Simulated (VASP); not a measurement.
VASP runs on NbAs share one base input (PBEsol GGA, plane waves, VASP's PBE PAW potentials (set 64)) and change the settings named in each case.

### KPOINTS
```
Automatic mesh
0
Gamma
9 3 1
0 0 0
```

### INCAR
```
# general
SYSTEM =NbAs
PREC   =Accurate
ENCUT  =300   # plane-wave cut-off (eV)
LREAL  =Auto
LASPH  =.TRUE.

# electronic loop
EDIFF  =1E-6
NELM   =100
ALGO   =Normal   # blocked Davidson
LMAXMIX=4

# smearing
ISMEAR =1   # Methfessel-Paxton
SIGMA  =0.1   # width (eV)

# functional
GGA    =PS

# ions
ISIF   =2   # forces and stress, cell fixed

# output
LWAVE  =.FALSE.
LCHARG =.FALSE.
```

POSCAR:
```
NbAs
3.5012050
  1.0000000000   0.0000000000   0.0000000000
  0.0000000000   3.4068730623   0.0000000000
  0.0000000000   0.0000000000   4.9125372550
Nb As
8 8
Cart
  0.5000000000   3.4059191378   1.7136944086
  0.0000000000   0.8507643411   1.7136944086
  0.0000000000   1.7024826067   2.2087553505
  0.5000000000   2.5542008722   2.2087553505
  0.5000000000   3.4059191378   2.7037819046
  0.0000000000   0.8507643411   2.7037819046
  0.0000000000   1.7024826067   3.1988428464
  0.5000000000   2.5542008722   3.1988428464
  0.0000000000   3.1250565226   2.2087553505
  0.5000000000   0.5699017259   2.2087553505
  0.5000000000   1.4216199914   1.7136944086
  0.0000000000   2.2733382570   1.7136944086
  0.0000000000   3.1250565226   3.1988428464
  0.5000000000   0.5699017259   3.1988428464
  0.5000000000   1.4216199914   2.7037819046
  0.0000000000   2.2733382570   2.7037819046
```

POTCAR, in this order: Nb_sv As (PBE.64 set). Program: vasp_std.

| change | largest force (eV/Å) | −TS (eV) |
|---|---|---|
| base run | 1.982 | 0.0024 |
| NEDOS = 601 | 1.982 | 0.0024 |
| NEDOS = 601, KPOINTS 14×5×1 Γ-centred mesh | 1.964 | -0.0029 |
| NEDOS = 601, KPOINTS 14×5×1 Γ-centred mesh | 1.964 | -0.0029 |
 Energies of different potentials or functionals have different zeros. At this cut-off the stress carries a Pulay error, which pulls relaxed volumes low. The cell holds a wide vacuum, so values per volume refer to the whole cell.

The cell is a hypothetical free-standing sheet, four atomic layers thick, cut from tetragonal bulk NbAs. Its atoms were not relaxed, so the forces are large.
